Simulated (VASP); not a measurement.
All values below come from HSE06 screened hybrid, VASP's PBE PAW potentials (set 64) (plane waves; VASP).

The input files of a VASP run:

### KPOINTS
```
K-points
0
Gamma
 4 4 2
0 0 0
```

**INCAR**
```
SYSTEM = LaTe2
PREC = Accurate; ENCUT = 400; LREAL = .FALSE.
LASPH = .TRUE.; ISYM = 3
EDIFF = 1E-6; NELM = 60; ALGO = Normal
LMAXMIX = 6
ISMEAR = 0; SIGMA = 0.05
GGA = PE; LHFCALC = .TRUE.; AEXX = 0.25
HFSCREEN = 0.2; PRECFOCK = Fast
ISIF = 2
LWAVE = .FALSE.; LCHARG = .FALSE.
```

File KPOINTS_OPT:
```
named points and PBE's band edges
8
Reciprocal
  0.000000   0.000000   0.000000 1 ! GAMMA
  0.000000   0.000000   0.500000 1 ! Z
  0.500000   0.500000   0.000000 1 ! M
  0.500000   0.500000   0.500000 1 ! A
  0.000000   0.500000   0.500000 1 ! R
  0.000000   0.500000   0.000000 1 ! X
  0.444440   0.444440   0.500000 1 ! near an edge
  0.000000   0.444440   0.000000 1 ! near an edge
```

File POSCAR:
```
LaTe2
4.5741880
  0.9999999684   0.0000000000   0.0000000000
  0.0000000000   0.9999999684   0.0000000000
  0.0000000000   0.0000000000   2.0213327121
Te La
4 2
Cartesian
  0.9999999684   0.0000000000   2.0213327121
  0.4999999842   0.4999999842   0.0000000000
  0.4999999842   0.0000000000   1.2812609681
  0.9999999684   0.4999999842   0.7400717439
  0.4999999842   0.0000000000   0.5531068946
  0.9999999684   0.4999999842   1.4682258175
```

POTCAR, in this order: Te La (PBE.64 set). Program: vasp_std. Read from the step before: WAVECAR.

What VASP printed:

File OUTCAR:
```
 ion  position               nearest neighbor table
   1  0.000  0.000  0.000-   2 3.23   2 3.23   2 3.23   2 3.23   6 3.41   6 3.41   5 3.41   5 3.41
  LATTYP: Found a simple tetragonal cell.
 ALAT       =     4.5741878554
 C/A-ratio  =     2.0213327760
 Subroutine PRICEL returns:
 Original cell was already a primitive cell.
 Subroutine GETGRP returns: Found 16 space group operations
The static configuration has the point symmetry D_2d.
 The point group associated with its full space group is D_4h.
The dynamic configuration has the point symmetry D_2d.
 Subroutine INISYM returns: Found 16 space group operations
 Subroutine IBZKPT returns following result:
 Found     12 irreducible k-points:

 Following reciprocal coordinates:
            Coordinates               Weight
  0.000000  0.000000  0.000000      1.000000
  0.250000  0.000000  0.000000      4.000000
  0.500000  0.000000  0.000000      2.000000
  0.250000  0.250000  0.000000      4.000000
  0.500000  0.250000  0.000000      4.000000
  0.500000  0.500000  0.000000      1.000000
  0.000000  0.000000  0.500000      1.000000
  0.250000  0.000000  0.500000      4.000000
  0.500000  0.000000  0.500000      2.000000
  0.250000  0.250000  0.500000      4.000000
  0.500000  0.250000  0.500000      4.000000
  0.500000  0.500000  0.500000      1.000000
 Subroutine IBZKPT_HF returns following result:
   k-points           NKPTS =     12   k-points in BZ     NKDIM =     32   number of bands    NBANDS=     27
   number of dos      NEDOS =    301   number of ions     NIONS =      6
   total plane-waves  NPLWV =  54000
   dimension x,y,z NGX =    30 NGY =   30 NGZ =   60
   dimension x,y,z NGXF=    60 NGYF=   60 NGZF=  120
   ions per type =               4   2
   PREC   = accura    normal or accurate (medium, high low for compatibility)
   ISTART =      1    job   : 0-new  1-cont  2-samecut
   ICHARG =      0    charge: 1-file 2-atom 10-const
   ISPIN  =      1    spin polarized calculation?
...
```

**OSZICAR**
```
       N       E                     dE             d eps       ncg     rms          rms(c)
DAV:   1    -0.355220125431E+02   -0.35522E+02   -0.65059E+00   933   0.232E+01    0.202E+01
DAV:   2    -0.355061869661E+02    0.15826E-01   -0.16407E-01  1056   0.407E+00    0.127E+01
DAV:   3    -0.354806811572E+02    0.25506E-01   -0.95136E-02  1165   0.232E+00    0.798E+00
DAV:   4    -0.354813910437E+02   -0.70989E-03   -0.30413E-02  1272   0.116E+00    0.479E+00
DAV:   5    -0.354819423424E+02   -0.55130E-03   -0.32445E-03  1256   0.342E-01    0.285E+00
DAV:   6    -0.354818210773E+02    0.12127E-03   -0.32551E-04  1216   0.140E-01    0.170E+00
DAV:   7    -0.354817899423E+02    0.31135E-04   -0.13746E-04  1120   0.800E-02    0.101E+00
DAV:   8    -0.354817955619E+02   -0.56196E-05   -0.36427E-05  1192   0.362E-02    0.607E-01
DAV:   9    -0.354818003340E+02   -0.47721E-05   -0.28661E-06   656   0.136E-02    0.365E-01
DAV:  10    -0.354818035016E+02   -0.31676E-05   -0.11290E-06   544   0.167E-02    0.219E-01
DAV:  11    -0.354818056670E+02   -0.21653E-05   -0.11659E-06   512   0.162E-02    0.131E-01
DAV:  12    -0.354818070214E+02   -0.13544E-05   -0.90310E-07   477   0.193E-02    0.783E-02
DAV:  13    -0.354818080004E+02   -0.97901E-06   -0.84004E-07   480   0.160E-02
   1 F= -.35481808E+02 E0= -.35481808E+02  d E =-.273254E-06
       N       E                     dE             ncg
```

OUTCAR:
```
------------------------ aborting loop because EDIFF is reached ----------------------------------------
  FORCE on cell =-STRESS in cart. coord.  units (eV):
  Direction    XX          YY          ZZ          XY          YZ          ZX
  --------------------------------------------------------------------------------------
  Total       -1.8688514     -1.8688514     -0.4321523      0.0000000     -0.0000000      0.0000000
  in kB      -15.4776690    -15.4776690     -3.5790489      0.0000000     -0.0000000      0.0000000
  external PRESSURE =     -11.5114623 kB  Pullay stress =       0.0000000 kB
  volume of cell :      193.45
      direct lattice vectors                 reciprocal lattice vectors
     4.574187855  0.000000000  0.000000000     0.218618044  0.000000000  0.000000000
     0.000000000  4.574187855  0.000000000     0.000000000  0.218618044  0.000000000
     0.000000000  0.000000000  9.245955836     0.000000000  0.000000000  0.108155394
  FREE ENERGIE OF THE ION-ELECTRON SYSTEM (eV)
  ---------------------------------------------------
  free  energy   TOTEN  =       -35.4818080004 eV

  energy  without entropy=      -35.4818077271  energy(sigma->0) =      -35.48180786

  exchange ACFDT corr.  =         0.00000000  see jH, gK, PRB 81, 115126
```
(Selected blocks of OUTCAR.)

The structure comes from a measured LaTe2 entry (P4/nmm) of the Crystallography Open Database, whose conditions weren't checked. It was relaxed first. The k-mesh is coarse (spacing up to 0.34 per Å, 2π included), so the numbers may not be converged in it.
